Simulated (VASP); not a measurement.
These are PBEsol GGA, VASP's PBE PAW potentials (set 64) (plane waves; VASP 6.6.1) values and carry that method's errors.

VASP input:

**INCAR**
```
! general
SYSTEM  = ZrN
PREC    = Accurate
ENCUT   = 620
LREAL   = .FALSE.   ! projection in real space or not
LASPH   = .TRUE.   ! aspherical one-centre terms

! electronic loop
EDIFF   = 1E-6
NELM    = 100   ! most electronic steps
ALGO    = Normal   ! blocked Davidson
LMAXMIX = 4   ! l cut-off of mixed one-centre charges

! smearing
ISMEAR  = 1
SIGMA   = 0.1

! functional
GGA     = PS   ! PBEsol

! ions
IBRION  = 2   ! conjugate gradients
NSW     = 40   ! most ionic steps
ISIF    = 3
EDIFFG  = -0.02   ! ionic stop
PSTRESS = 300   ! kbar

! output
LWAVE   = .FALSE.
LCHARG  = .FALSE.
```

KPOINTS:
```
Automatic mesh
0
Gamma
 14 14 14
```

POSCAR:
```
ZrN
1.0
  0.0000000000   2.2085585107   2.2085585107
  2.2085585107   0.0000000000   2.2085585107
  2.2085585107   2.2085585107   0.0000000000
Zr N
1 1
Cart
  4.4171170214   4.4171170214   4.4171170214
  2.2085585107   2.2085585107   2.2085585107
```

POTCAR, in this order: Zr_sv N (PBE.64 set). Program: vasp_std.

Output

**OUTCAR**
```
 ion  position               nearest neighbor table
   1  0.000  0.000  0.000-   2 2.21   2 2.21   2 2.21   2 2.21   2 2.21   2 2.21
   2  0.500  0.500  0.500-   1 2.21   1 2.21   1 2.21   1 2.21   1 2.21   1 2.21
  LATTYP: Found a face centered cubic cell.
 ALAT       =     4.4171170214
 Subroutine PRICEL returns:
 Original cell was already a primitive cell.
 Subroutine GETGRP returns: Found 48 space group operations
The static configuration has the point symmetry O_h .
The dynamic configuration has the point symmetry O_h .
 Subroutine INISYM returns: Found 48 space group operations
 Subroutine IBZKPT returns following result:
 Found    104 irreducible k-points:

 Following reciprocal coordinates:
            Coordinates               Weight
  0.000000  0.000000  0.000000      1.000000
  0.071429  0.000000  0.000000      8.000000
  0.142857  0.000000  0.000000      8.000000
  0.214286  0.000000  0.000000      8.000000
  0.285714  0.000000  0.000000      8.000000
  0.357143  0.000000  0.000000      8.000000
  0.428571  0.000000  0.000000      8.000000
  0.500000  0.000000  0.000000      4.000000
  0.071429  0.071429  0.000000      6.000000
...
```

**OSZICAR**
```
       N       E                     dE             d eps       ncg     rms          rms(c)
DAV:   1     0.150328428503E+03    0.15033E+03   -0.10793E+04  2496   0.165E+03
DAV:   2    -0.158689693028E+02   -0.16620E+03   -0.15827E+03  2900   0.415E+02
DAV:   3    -0.241956426150E+02   -0.83267E+01   -0.81622E+01  3432   0.922E+01
DAV:   4    -0.245654088553E+02   -0.36977E+00   -0.36955E+00  3368   0.171E+01
DAV:   5    -0.245733024740E+02   -0.78936E-02   -0.78931E-02  3416   0.215E+00    0.290E+01
DAV:   6    -0.214276502661E+02    0.31457E+01   -0.14937E+01  3000   0.349E+01    0.125E+01
DAV:   7    -0.213880456185E+02    0.39605E-01   -0.88962E-01  3392   0.834E+00    0.857E+00
DAV:   8    -0.213741827030E+02    0.13863E-01   -0.14679E-01  2936   0.393E+00    0.149E+00
DAV:   9    -0.213689512504E+02    0.52315E-02   -0.37444E-02  3484   0.140E+00    0.519E-01
DAV:  10    -0.213688666286E+02    0.84622E-04   -0.26505E-03  2880   0.665E-01    0.236E-01
DAV:  11    -0.213688525383E+02    0.14090E-04   -0.21479E-04  2884   0.179E-01    0.417E-02
DAV:  12    -0.213688489428E+02    0.35955E-05   -0.53485E-06  3260   0.260E-02    0.303E-03
DAV:  13    -0.213688491449E+02   -0.20216E-06   -0.25975E-07  1604   0.637E-03
   1 F= -.17334557E+02 E0= -.17334241E+02  d E =-.173346E+02
```

### OUTCAR
```
------------------------ aborting loop because EDIFF is reached ----------------------------------------
  FORCE on cell =-STRESS in cart. coord.  units (eV):
  Direction    XX          YY          ZZ          XY          YZ          ZX
  --------------------------------------------------------------------------------------
  Total        4.0311761      4.0311761      4.0311761     -0.0000000     -0.0000000      0.0000000
  in kB      299.7682503    299.7682503    299.7682503     -0.0000000     -0.0000000      0.0000000
  external PRESSURE =      -0.2317497 kB  Pullay stress =     300.0000000 kB
  volume of cell :       21.55
      direct lattice vectors                 reciprocal lattice vectors
     0.000000000  2.208558511  2.208558511    -0.226392010  0.226392010  0.226392010
     2.208558511  0.000000000  2.208558511     0.226392010 -0.226392010  0.226392010
     2.208558511  2.208558511  0.000000000     0.226392010  0.226392010 -0.226392010
  FREE ENERGIE OF THE ION-ELECTRON SYSTEM (eV)
  ---------------------------------------------------
  free  energy   TOTEN  =       -21.3688491449 eV

  energy  without entropy=      -21.3679039088  energy(sigma->0) =      -21.36853407
  enthalpy is  TOTEN    =       -17.3345565215 eV   P V=        4.0342926234

 reached required accuracy - stopping structural energy minimisation
```
(Selected blocks of OUTCAR.)

OUTCAR:
```
 val. band max:       13.3245350041   @ k =   0.3571   0.1429   0.0714

 cond. band min:      13.3398816713   @ k =   0.0714   0.0714   0.0000


 Fermi energy:        13.3269300855

 k-point     1 :       0.0000    0.0000    0.0000
  band No.  band energies     occupation
      1     -35.8543      2.00000
      2     -13.3575      2.00000
      3     -13.3575      2.00000
      4     -13.3575      2.00000
      5      -3.3379      2.00000
      6      10.5403      2.00000
      7      10.5403      2.00000
      8      10.5403      2.00000
      9      12.8347      2.00000
     10      12.8347      2.00000
     11      12.8347      2.00000
     12      15.1464     -0.00000

 k-point     2 :       0.0714    0.0000    0.0000
  band No.  band energies     occupation
      1     -35.8429      2.00000
      2     -13.4590      2.00000
      3     -13.3640      2.00000
      4     -13.3640      2.00000
      5      -3.1983      2.00000
      6      10.0643      2.00000
      7      10.1861      2.00000
      8      10.1861      2.00000
      9      13.0165      2.00010
     10      13.0165      2.00010
     11      13.0186      2.00012
     12      15.5950      0.00000

 k-point     3 :       0.1429    0.0000    0.0000
  band No.  band energies     occupation
      1     -35.8108      2.00000
      2     -13.7323      2.00000
      3     -13.3823      2.00000
      4     -13.3823      2.00000
      5      -2.8136      2.00000
      6       9.0401      2.00000
      7       9.4416      2.00000
      8       9.4416      2.00000
      9      13.3518      0.59293
     10      13.4747     -0.05727
     11      13.4747     -0.05727
     12      16.6901      0.00000

 k-point     4 :       0.2143    0.0000    0.0000
  band No.  band energies     occupation
      1     -35.7641      2.00000
      2     -14.1024      2.00000
      3     -13.4085      2.00000
      4     -13.4085      2.00000
      5      -2.2673      2.00000
      6       7.8923      2.00000
...
```

The compound is ZrN in the rock salt structure. It was relaxed first under an external pressure of 30 GPa. The electron count is odd and the run is not spin-polarised, which forces a metal.
